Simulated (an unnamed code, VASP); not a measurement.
# TiC: VASP beside the unnamed code, part 2 of 2

Wanted: the spread between two codes on one cell, functional and k mesh. The cell is generated by rule, not measured, and may not be a known phase. The cell is taken from a series of runs on this material, whose earlier steps may have relaxed or scaled it; both programs get it as it stands.

VASP 6.6.1 and the unnamed code.

So far: Set-up; the unnamed code: zone-centre phonons, PBEsol.

## (3) VASP: zone-centre phonons, PBEsol

Level of this step: PBEsol; plane waves and PAW (Ti_sv, C); invented cell (VASP).

The same cell, functional, mesh and smearing now go to VASP, with its own data sets and cutoff.

Lines of VASP's logs that name or quote its potential files are left out.

File INCAR:

```
SYSTEM = TiC
PREC = Accurate
ENCUT = 600
EDIFF = 1E-08
NELM = 120
ISMEAR = 1
SIGMA = 0.15
LREAL = .FALSE.
ALGO = Normal
GGA = PS
NBANDS = 22
LASPH = .TRUE.
LORBIT = 11
LWAVE = .FALSE.
LCHARG = .FALSE.
ISIF = 2
IBRION = 8
GGA_COMPAT = .FALSE.
KPAR = 2
```

File POSCAR:

```
TiC
1.0
    3.9762458473      0.0000000000      0.0000000000
    0.0000000000      3.9762458473      0.0000000000
    0.0000000000      0.0000000000      2.5910069189
Ti C
2 2
Direct
    0.0000000000      0.0000000000      0.0000000000
    0.5000000000      0.5000000000      0.0000000000
    0.0000000000      0.5000000000      0.2964383958
    0.5000000000      0.0000000000      0.7035616042
```

File KPOINTS:

```
Automatic mesh
0
Gamma
10 10 14
0 0 0
```

Potentials, in the order of the species: Ti_sv and C (PBE family, release 64).

Launch:

```
mpirun -np 2 vasp_std
```

Numbers of over 12 decimals in the logs are rounded to 6 here.

Log:

```text
[banner, memory and clock lines left out]
running    2 mpi-ranks, on    1 nodes
 distrk:  each k-point on    1 cores,    2 groups
 distr:  one band on    1 cores,    1 groups

 POSCAR found type information on POSCAR TiC
 POSCAR found :  2 types and       4 ions
|                                                                             |
|               ----> ADVICE to this user running VASP <----                  |
|                                                                             |
|     You enforced a specific xc type in the INCAR file but a different       |
|     [... a line on the potential file left out ...]
|     I HOPE YOU KNOW WHAT YOU ARE DOING!                                     |
|                                                                             |

 LDA part: xc-table for (Slater+PW92), standard interpolation
 POSCAR, INCAR and KPOINTS ok, starting setup
 FFT: planning ... GRIDC
 FFT: planning ... GRID_SOFT
 FFT: planning ... GRID
 WAVECAR not read
 entering main loop
       N       E                     dE             d eps       ncg     rms          rms(c)
DAV:   1     0.364558621680E+03    0.36456E+03   -0.17409E+04  7400   0.195E+03
DAV:   2     0.200994524300E+01   -0.36255E+03   -0.34904E+03  7530   0.521E+02
DAV:   3    -0.432717018753E+02   -0.45282E+02   -0.43050E+02 13232   0.152E+02
DAV:   4    -0.452758140411E+02   -0.20041E+01   -0.19793E+01  9386   0.312E+01
DAV:   5    -0.453883772841E+02   -0.11256E+00   -0.11132E+00 11096   0.654E+00    0.246E+01
DAV:   6    -0.388639353990E+02    0.65244E+01   -0.90474E+01  9906   0.765E+01    0.131E+01
DAV:   7    -0.359945105263E+02    0.28694E+01   -0.20456E+01  9666   0.363E+01    0.694E+00
DAV:   8    -0.359503873088E+02    0.44123E-01   -0.75400E-01  9030   0.738E+00    0.287E+00
DAV:   9    -0.359634084267E+02   -0.13021E-01   -0.16661E-01 10094   0.326E+00    0.849E-01
DAV:  10    -0.359615405114E+02    0.18679E-02   -0.68642E-02 10052   0.277E+00    0.357E-01
DAV:  11    -0.359603622044E+02    0.11783E-02   -0.92940E-03 10244   0.858E-01    0.492E-02
DAV:  12    -0.359603291392E+02    0.33065E-04   -0.48916E-04 10206   0.187E-01    0.214E-02
DAV:  13    -0.359603331318E+02   -0.39926E-05   -0.29546E-05  9816   0.576E-02    0.168E-02
DAV:  14    -0.359603320484E+02    0.10833E-05   -0.61171E-06  9712   0.259E-02    0.607E-03
DAV:  15    -0.359603319535E+02    0.94881E-07   -0.15002E-06  9882   0.101E-02    0.205E-03
DAV:  16    -0.359603318890E+02    0.64535E-07   -0.99558E-08  8938   0.333E-03    0.362E-04
DAV:  17    -0.359603319151E+02   -0.26157E-07   -0.68878E-09  6072   0.641E-04    0.253E-04
DAV:  18    -0.359603319092E+02    0.59299E-08   -0.13735E-09  5214   0.382E-04
   1 F= -.35960332E+02 E0= -.35959924E+02  d E =-.122322E-02
 Linear response reoptimize wavefunctions to high precision
DAV:   1    -0.359603319101E+02   -0.89540E-09   -0.40623E-10  5652   0.170E-04
DAV:   2    -0.359603319102E+02   -0.57298E-10   -0.15213E-10  4914   0.114E-04
 Linear response DOF=           4
 Linear response progress:
  Degree of freedom:   1/  4
       N       E                     dE             d eps       ncg     rms          rms(c)
RMM:   1    -0.728709218827E+00   -0.72871E+00    0.14524E+01 19077   0.128E+02
RMM:   2    -0.689319596994E+00    0.39390E-01   -0.31552E-01 35251   0.440E+00    0.257E-01
RMM:   3    -0.687863521556E+00    0.14561E-02   -0.25474E-02 42770   0.118E+00    0.125E-01
RMM:   4    -0.688725955044E+00   -0.86243E-03   -0.11533E-02 45659   0.547E-01    0.251E-02
RMM:   5    -0.689526832999E+00   -0.80088E-03   -0.23446E-03 47386   0.236E-01    0.147E-02
RMM:   6    -0.690049659765E+00   -0.52283E-03   -0.10035E-03 46720   0.125E-01    0.985E-03
RMM:   7    -0.690443669764E+00   -0.39401E-03   -0.22332E-04 44001   0.624E-02    0.303E-03
RMM:   8    -0.690535997190E+00   -0.92327E-04   -0.80962E-05 46745   0.356E-02    0.138E-03
RMM:   9    -0.690551610731E+00   -0.15614E-04   -0.29936E-05 47287   0.197E-02    0.981E-04
RMM:  10    -0.690601421616E+00   -0.49811E-04   -0.13707E-05 45085   0.120E-02    0.514E-04
RMM:  11    -0.690585259001E+00    0.16163E-04   -0.82822E-06 47647   0.740E-03    0.204E-04
RMM:  12    -0.690587580963E+00   -0.23220E-05   -0.60680E-06 47712   0.490E-03    0.189E-04
RMM:  13    -0.690583037115E+00    0.45438E-05   -0.54233E-06 46293   0.341E-03    0.386E-04
RMM:  14    -0.690592271686E+00   -0.92346E-05   -0.38898E-06 42621   0.267E-03    0.872E-05
RMM:  15    -0.690592048736E+00    0.22295E-06   -0.35129E-06 48876   0.199E-03    0.113E-04
RMM:  16    -0.690592185004E+00   -0.13627E-06   -0.26008E-06 48654   0.157E-03    0.122E-04
RMM:  17    -0.690592262358E+00   -0.77353E-07   -0.24331E-06 46468   0.129E-03    0.140E-04
RMM:  18    -0.690592353708E+00   -0.91350E-07   -0.20001E-06 48300   0.109E-03    0.145E-04
RMM:  19    -0.690592584802E+00   -0.23109E-06   -0.17715E-06 46079   0.937E-04    0.145E-04
 first order change of Fermi-energy   0.16487E-04
 force on displaced ion       1 direction 1 : -15.243   0.000  -0.001
 Linear response progress:
  Degree of freedom:   2/  4
       N       E                     dE             d eps       ncg     rms          rms(c)
RMM:   1    -0.616752016603E+00   -0.61675E+00    0.16289E+01 12696   0.125E+02
RMM:   2    -0.594221694395E+00    0.22530E-01   -0.22857E-01 22261   0.375E+00    0.257E-01
RMM:   3    -0.592774195057E+00    0.14475E-02   -0.23038E-02 27072   0.101E+00    0.122E-01
RMM:   4    -0.593431786481E+00   -0.65759E-03   -0.11349E-02 28915   0.469E-01    0.283E-02
RMM:   5    -0.594097427866E+00   -0.66564E-03   -0.17684E-03 30451   0.182E-01    0.137E-02
RMM:   6    -0.594337066763E+00   -0.23964E-03   -0.75091E-04 29266   0.871E-02    0.125E-02
RMM:   7    -0.594720853108E+00   -0.38379E-03   -0.20016E-04 27005   0.473E-02    0.479E-03
RMM:   8    -0.594911864833E+00   -0.19101E-03   -0.79892E-05 28736   0.282E-02    0.111E-03
RMM:   9    -0.594941492916E+00   -0.29628E-04   -0.34284E-05 30946   0.164E-02    0.535E-04
RMM:  10    -0.594930069516E+00    0.11423E-04   -0.19700E-05 30530   0.931E-03    0.380E-04
RMM:  11    -0.594938160849E+00   -0.80913E-05   -0.11637E-05 31720   0.590E-03    0.179E-04
RMM:  12    -0.594947739294E+00   -0.95784E-05   -0.10362E-05 30215   0.407E-03    0.144E-04
RMM:  13    -0.594946154561E+00    0.15847E-05   -0.69443E-06 30962   0.301E-03    0.636E-05
RMM:  14    -0.594944126208E+00    0.20284E-05   -0.70031E-06 30217   0.239E-03    0.301E-05
[...]
RMM:  23    -0.594945672526E+00   -0.14083E-06   -0.14865E-06 30507   0.812E-04    0.153E-05
RMM:  24    -0.594945732795E+00   -0.60269E-07   -0.12543E-06 32407   0.747E-04    0.194E-05
RMM:  25    -0.594945773636E+00   -0.40841E-07   -0.11250E-06 29401   0.693E-04    0.251E-05
RMM:  26    -0.594945803578E+00   -0.29942E-07   -0.99496E-07 30432   0.645E-04    0.299E-05
RMM:  27    -0.594945842845E+00   -0.39267E-07   -0.83526E-07 27241   0.601E-04    0.336E-05
RMM:  28    -0.594945862779E+00   -0.19933E-07   -0.73296E-07 29229   0.567E-04    0.336E-05
RMM:  29    -0.594945904940E+00   -0.42162E-07   -0.65853E-07 27792   0.530E-04    0.376E-05
RMM:  30    -0.594945899422E+00    0.55186E-08   -0.55350E-07 31546   0.501E-04    0.368E-05
 first order change of Fermi-energy   0.10807E-02
 force on displaced ion       1 direction 3 :   0.000   0.000  -2.295
 Linear response progress:
  Degree of freedom:   3/  4
       N       E                     dE             d eps       ncg     rms          rms(c)
RMM:   1    -0.135476910164E+00   -0.13548E+00   -0.34518E-02 39572   0.228E+00
RMM:   2    -0.126145027701E+00    0.93319E-02   -0.92825E-03 38586   0.613E-01    0.163E-01
RMM:   3    -0.126662387035E+00   -0.51736E-03   -0.35798E-03 40861   0.292E-01    0.838E-02
RMM:   4    -0.127508572394E+00   -0.84619E-03   -0.13361E-03 41320   0.181E-01    0.252E-02
RMM:   5    -0.127618013450E+00   -0.10944E-03   -0.36674E-04 44991   0.832E-02    0.858E-03
RMM:   6    -0.127723774922E+00   -0.10576E-03   -0.60713E-05 41956   0.430E-02    0.416E-03
RMM:   7    -0.127679635840E+00    0.44139E-04   -0.22322E-05 45046   0.244E-02    0.117E-03
RMM:   8    -0.127684365339E+00   -0.47295E-05   -0.52389E-06 46869   0.121E-02    0.883E-04
RMM:   9    -0.127689213075E+00   -0.48477E-05   -0.24097E-06 46721   0.628E-03    0.445E-04
RMM:  10    -0.127691677670E+00   -0.24646E-05   -0.25887E-06 45992   0.339E-03    0.938E-05
RMM:  11    -0.127691211739E+00    0.46593E-06   -0.15045E-08 47818   0.195E-03    0.142E-04
RMM:  12    -0.127691556330E+00   -0.34459E-06   -0.15756E-08 45206   0.110E-03    0.373E-05
RMM:  13    -0.127691421574E+00    0.13476E-06   -0.12773E-08 48468   0.644E-04    0.165E-05
RMM:  14    -0.127691495478E+00   -0.73904E-07   -0.24693E-07 46547   0.375E-04    0.742E-06
RMM:  15    -0.127691514226E+00   -0.18748E-07    0.33101E-08 48384   0.232E-04    0.447E-06
RMM:  16    -0.127691519249E+00   -0.50229E-08   -0.11620E-07 47616   0.148E-04    0.316E-06
RMM:  17    -0.127691529249E+00   -0.99994E-08    0.36362E-08 47860   0.101E-04    0.237E-06
 first order change of Fermi-energy  -0.26080E-04
 force on displaced ion       3 direction 1 :  -8.981   0.000   0.003
 Linear response progress:
  Degree of freedom:   4/  4
       N       E                     dE             d eps       ncg     rms          rms(c)
RMM:   1    -0.106889687537E+00   -0.10689E+00   -0.47322E-02 14906   0.153E+00
RMM:   2    -0.101207242398E+00    0.56824E-02   -0.42310E-03 14265   0.392E-01    0.191E-01
RMM:   3    -0.101600065460E+00   -0.39282E-03   -0.14464E-03 14616   0.201E-01    0.105E-01
RMM:   4    -0.102207793507E+00   -0.60773E-03   -0.64050E-04 14362   0.130E-01    0.304E-02
RMM:   5    -0.102297632842E+00   -0.89839E-04   -0.18573E-04 15264   0.619E-02    0.179E-02
RMM:   6    -0.102259519720E+00    0.38113E-04   -0.33903E-05 15181   0.308E-02    0.715E-03
RMM:   7    -0.102248979961E+00    0.10540E-04   -0.89448E-06 15900   0.172E-02    0.138E-03
RMM:   8    -0.102245560387E+00    0.34196E-05   -0.23075E-06 17066   0.659E-03    0.131E-03
RMM:   9    -0.102245144165E+00    0.41622E-06   -0.48020E-07 17555   0.273E-03    0.992E-04
RMM:  10    -0.102246044239E+00   -0.90007E-06    0.21360E-07 17206   0.143E-03    0.501E-04
RMM:  11    -0.102246985555E+00   -0.94132E-06    0.29514E-07 16624   0.106E-03    0.133E-04
RMM:  12    -0.102247063551E+00   -0.77996E-07   -0.67447E-08 17041   0.458E-04    0.355E-05
RMM:  13    -0.102247062368E+00    0.11834E-08    0.12395E-07 16711   0.238E-04    0.244E-05
RMM:  14    -0.102247009421E+00    0.52947E-07   -0.10970E-07 17976   0.142E-04    0.153E-05
RMM:  15    -0.102247008447E+00    0.97476E-09   -0.12160E-09 16879   0.925E-05    0.137E-05
 first order change of Fermi-energy   0.27780E+00
 force on displaced ion       3 direction 3 :   0.000   0.000  -6.283
 Linear response finished
```

From OUTCAR (step 3):

```text
ion  position               nearest neighbor table
   1  0.000  0.000  0.000-   3 2.13   4 2.13   3 2.13   4 2.13   2 2.81   2 2.81   2 2.81   2 2.81

  LATTYP: Found a simple tetragonal cell.
 ALAT       =     3.9762458473
 C/A-ratio  =     0.6516214083

 Subroutine GETGRP returns: Found 16 space group operations
 (whereof  8 operations were pure point group operations)

The static configuration has the point symmetry D_2d.
 The point group associated with its full space group is D_4h.

 Found    168 irreducible k-points:

   k-points           NKPTS =    168   k-points in BZ     NKDIM =    168   number of bands    NBANDS=     22

   dimension x,y,z NGX =    32 NGY =   32 NGZ =   24
   dimension x,y,z NGXF=    64 NGYF=   64 NGZF=   48

   ENCUT  =  600.0 eV  44.10 Ry    6.64 a.u.   7.94  7.94  5.17*2*pi/ulx,y,z

   NELECT =      32.0000    total number of electrons

 k-points in reciprocal lattice and weights: Automatic mesh
   0.00000000  0.00000000  0.00000000       0.001
   0.10000000  0.00000000  0.00000000       0.003
   0.20000000  0.00000000  0.00000000       0.003
   0.30000000  0.00000000  0.00000000       0.003
   0.40000000  0.00000000  0.00000000       0.003
   0.50000000  0.00000000  0.00000000       0.001
   0.10000000  0.10000000  0.00000000       0.003
   0.20000000  0.10000000  0.00000000       0.006
   0.30000000  0.10000000  0.00000000       0.006
[...]
0.50000000  0.40000000  0.50000000       0.003
   0.50000000  0.50000000  0.50000000       0.001

 average (electrostatic) potential at core
       1 -70.7637       2 -70.7637       3 -44.8412       4 -44.8412

  Total        0.0459361      0.0459361     -0.0166674      0.0000000      0.0000000      0.0000000
  in kB        1.7965946      1.7965946     -0.6518734      0.0000000      0.0000000      0.0000000
  external PRESSURE =       0.9804386 kB  Pullay stress =       0.0000000 kB

  energy-cutoff  :      600.00
  volume of cell :       40.97
      direct lattice vectors                 reciprocal lattice vectors
     3.976245847  0.000000000  0.000000000     0.251493504  0.000000000  0.000000000
     0.000000000  3.976245847  0.000000000     0.000000000  0.251493504  0.000000000
     0.000000000  0.000000000  2.591006919     0.000000000  0.000000000  0.385950340

 POSITION                                       TOTAL-FORCE (eV/Angst)
 -----------------------------------------------------------------------------------
      0.00000      0.00000      0.00000        -0.000000      0.000000      0.000000
      1.98812      1.98812      0.00000         0.000000     -0.000000      0.000000
      0.00000      1.98812      0.76807         0.000000      0.000000      0.008094
      1.98812      0.00000      1.82293        -0.000000     -0.000000     -0.008094
 -----------------------------------------------------------------------------------
    total drift:                                0.000000     -0.000000     -0.000000

 Eigenvectors and eigenvalues of the dynamical matrix
 ----------------------------------------------------

   1 f  =   15.694381 THz    98.610704 2PiTHz  523.508199 cm-1    64.906715 meV
             X         Y         Z           dx          dy          dz
      0.000000  0.000000  0.000000     0.042400    0.207310    0.000000
      1.988123  1.988123  0.000000    -0.042400   -0.207310    0.000000
      0.000000  1.988123  0.768074     0.135194   -0.661020    0.000000
      1.988123  0.000000  1.822933    -0.135194    0.661020    0.000000

   2 f  =   15.694381 THz    98.610704 2PiTHz  523.508199 cm-1    64.906715 meV
             X         Y         Z           dx          dy          dz
      0.000000  0.000000  0.000000    -0.207310    0.042400    0.000000
      1.988123  1.988123  0.000000     0.207310   -0.042400    0.000000
      0.000000  1.988123  0.768074    -0.661020   -0.135194   -0.000000
      1.988123  0.000000  1.822933     0.661020    0.135194    0.000000

   3 f  =   12.820947 THz    80.556387 2PiTHz  427.660765 cm-1    53.023153 meV
             X         Y         Z           dx          dy          dz
      0.000000  0.000000  0.000000    -0.248644   -0.196586    0.000000
      1.988123  1.988123  0.000000    -0.248644   -0.196586    0.000000
      0.000000  1.988123  0.768074     0.495832    0.392022   -0.000000
      1.988123  0.000000  1.822933     0.495832    0.392022    0.000000

   4 f  =   12.820947 THz    80.556387 2PiTHz  427.660765 cm-1    53.023153 meV
             X         Y         Z           dx          dy          dz
      0.000000  0.000000  0.000000    -0.196586    0.248644    0.000000
      1.988123  1.988123  0.000000    -0.196586    0.248644    0.000000
      0.000000  1.988123  0.768074     0.392022   -0.495832   -0.000000
      1.988123  0.000000  1.822933     0.392022   -0.495832    0.000000

   5 f  =   12.240453 THz    76.909031 2PiTHz  408.297547 cm-1    50.622421 meV
             X         Y         Z           dx          dy          dz
      0.000000  0.000000  0.000000     0.000000   -0.000000   -0.000000
      1.988123  1.988123  0.000000     0.000000    0.000000   -0.000000
      0.000000  1.988123  0.768074    -0.000000   -0.000000   -0.707107
      1.988123  0.000000  1.822933    -0.000000   -0.000000    0.707107

   6 f  =   11.513041 THz    72.338567 2PiTHz  384.033696 cm-1    47.614088 meV
             X         Y         Z           dx          dy          dz
      0.000000  0.000000  0.000000     0.000000   -0.000000    0.317243
      1.988123  1.988123  0.000000     0.000000    0.000000    0.317243
      0.000000  1.988123  0.768074    -0.000000   -0.000000   -0.631947
      1.988123  0.000000  1.822933    -0.000000   -0.000000   -0.631947

   7 f  =   10.507561 THz    66.020953 2PiTHz  350.494510 cm-1    43.455761 meV
             X         Y         Z           dx          dy          dz
      0.000000  0.000000  0.000000    -0.178408   -0.650688   -0.000000
      1.988123  1.988123  0.000000     0.178408    0.650688    0.000000
      0.000000  1.988123  0.768074     0.055953   -0.204070   -0.000000
      1.988123  0.000000  1.822933    -0.055953    0.204070   -0.000000

   8 f  =   10.507561 THz    66.020953 2PiTHz  350.494510 cm-1    43.455761 meV
             X         Y         Z           dx          dy          dz
      0.000000  0.000000  0.000000    -0.650688    0.178408    0.000000
      1.988123  1.988123  0.000000     0.650688   -0.178408   -0.000000
      0.000000  1.988123  0.768074     0.204070    0.055953   -0.000000
      1.988123  0.000000  1.822933    -0.204070   -0.055953   -0.000000

   9 f/i=    0.006278 THz     0.039444 2PiTHz    0.209400 cm-1     0.025962 meV
             X         Y         Z           dx          dy          dz
      0.000000  0.000000  0.000000     0.254142    0.578742    0.000000
      1.988123  1.988123  0.000000     0.254142    0.578742    0.000000
      0.000000  1.988123  0.768074     0.127444    0.290220    0.000000
      1.988123  0.000000  1.822933     0.127444    0.290220    0.000000

  10 f/i=    0.006278 THz     0.039444 2PiTHz    0.209400 cm-1     0.025962 meV
             X         Y         Z           dx          dy          dz
      0.000000  0.000000  0.000000     0.578742   -0.254142    0.000000
      1.988123  1.988123  0.000000     0.578742   -0.254142    0.000000
      0.000000  1.988123  0.768074     0.290220   -0.127444    0.000000
      1.988123  0.000000  1.822933     0.290220   -0.127444    0.000000

  11 f/i=    0.010604 THz     0.066630 2PiTHz    0.353726 cm-1     0.043856 meV
             X         Y         Z           dx          dy          dz
      0.000000  0.000000  0.000000    -0.000000    0.000000    0.631947
      1.988123  1.988123  0.000000    -0.000000    0.000000    0.631947
      0.000000  1.988123  0.768074    -0.000000    0.000000    0.317243
      1.988123  0.000000  1.822933    -0.000000    0.000000    0.317243

  12 f/i=    1.803862 THz    11.333997 2PiTHz   60.170350 cm-1     7.460169 meV
             X         Y         Z           dx          dy          dz
      0.000000  0.000000  0.000000    -0.000000   -0.000000   -0.707107
      1.988123  1.988123  0.000000     0.000000   -0.000000    0.707107
      0.000000  1.988123  0.768074     0.000000   -0.000000    0.000000
      1.988123  0.000000  1.822933     0.000000   -0.000000   -0.000000

 ELASTIC MODULI CONTR FROM IONIC RELAXATION (kBar)
 Direction    XX          YY          ZZ          XY          YZ          ZX
 --------------------------------------------------------------------------------
 XX        -419.3962   -419.3962   -634.6780      0.0000      0.0000     -0.0000
 YY        -419.3962   -419.3962   -634.6780      0.0000     -0.0000      0.0000
 ZZ        -634.6780   -634.6780   -960.4667      0.0000      0.0000     -0.0000
 XY           0.0000      0.0000      0.0000      0.0000      0.0000      0.0000
 YZ           0.0000     -0.0000      0.0000      0.0000   -169.1968     -0.0000
 ZX          -0.0000      0.0000     -0.0000      0.0000     -0.0000   -194.2729
 --------------------------------------------------------------------------------
```

Energies printed during the response cycles are not total energies of the cell. The PAW data sets were made with PBE, which is usual practice but a small mismatch for other functionals.

## (4) Side by side

Known differences besides the PAW data sets themselves: the cutoff is 420 eV in the unnamed code and 600 eV in VASP; the unnamed code makes its cores anew for this functional, VASP keeps those of its PBE data sets. Total energies have different zeros and are not compared.

Both answers:

```
            quantity  unnamed  VASP  difference
       mode 1 (cm⁻¹)   -61.2  -60.2     +1.73 %
  mode 5 to 6 (cm⁻¹)   351.7  350.5     +0.35 %
       mode 7 (cm⁻¹)   385.2  384.0     +0.30 %
       mode 8 (cm⁻¹)   408.4  408.3     +0.02 %
 mode 9 to 10 (cm⁻¹)   427.4  427.7     -0.07 %
mode 11 to 12 (cm⁻¹)   521.9  523.5     -0.31 %
```

## (5) Summary of results

- difference in mode 1 (zone-centre phonons, PBEsol): 1.7 %

**Reading.** The difference in mode 1 is 1.7 % (zone-centre phonons, PBEsol), within the 3 % picked in this series as the mark of a large difference. Differences of this kind measure data sets and numerical settings, not the functional's error against experiment.

[Lines on the potential files, build, host, timing and source positions are cut from VASP's logs without a mark.]

[Logs are printed without paths, hosts, clocks, repeated set-up lines and the standing remarks that a program may print on its own settings, such as how far it seeks lower states.]

[Hosts, paths, dates, database ids (printed as entryN), source tags and the programs' standing remarks are cut or masked in the printed files.]
